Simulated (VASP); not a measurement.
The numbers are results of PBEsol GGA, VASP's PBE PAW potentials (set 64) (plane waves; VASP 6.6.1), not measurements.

VASP input:

KPOINTS:
```
Automatic mesh
0
Gamma
11 11 11
```

File POSCAR:
```
NaF
1
    0.0000000000     2.0422265318     2.0422265318
    2.0422265318     0.0000000000     2.0422265318
    2.0422265318     2.0422265318     0.0000000000
Na F
1 1
Direct
  0.0000000000   0.0000000000   0.0000000000
  0.5000000000   0.5000000000   0.5000000000
```

**INCAR**
```
! general
SYSTEM   =  NaF
PREC     =  Accurate
ENCUT    =  620
LREAL    =  .False.
LASPH    =  .True.

! electronic loop
EDIFF    =  1E-6
NELM     =  100
ALGO     =  Normal

! smearing
ISMEAR   =  0
SIGMA    =  0.05

! functional
GGA      =  PS

! ions
IBRION   =  2
NSW      =  40
ISIF     =  3
EDIFFG   =  -0.02
PSTRESS  =  450

! output
LWAVE    =  .False.
LCHARG   =  .False.
```

POTCAR, in this order: Na_pv F (PBE.64 set). Program: vasp_std.

Question: Predict the energy per atom (σ→0, without the PV term) and band gap (on the k-mesh).

Answer: 
```
Quantity                           Value
------------------------  --------------
energy per atom (σ→0)     -3.996 eV/atom
band gap (on the k-mesh)         8.71 eV
```

OSZICAR:
```
...
DAV:   5    -0.883799519504E+01   -0.35703E-03   -0.35702E-03  1388   0.763E-01    0.532E+00
DAV:   6    -0.801139132439E+01    0.82660E+00   -0.28618E+00  1575   0.243E+01    0.161E+00
DAV:   7    -0.799580380005E+01    0.15588E-01   -0.42661E-02  1289   0.322E+00    0.101E+00
DAV:   8    -0.799102636421E+01    0.47774E-02   -0.14700E-02  1295   0.286E+00    0.960E-02
DAV:   9    -0.799125421848E+01   -0.22785E-03   -0.21198E-03  1689   0.693E-01    0.473E-02
DAV:  10    -0.799125880705E+01   -0.45886E-05   -0.21382E-04  1286   0.234E-01    0.654E-03
DAV:  11    -0.799125886112E+01   -0.54073E-07   -0.75691E-06  1322   0.367E-02
   1 F= -.32066805E+01 E0= -.32066805E+01  d E =-.320668E+01
```

The compound is NaF, kept in the rock salt structure, though real NaF turns to the CsCl structure under high pressure. It was relaxed first under an external pressure of 45 GPa. With PSTRESS set, F and E0 in the last line of OSZICAR include the PV term, so they are enthalpies per cell.
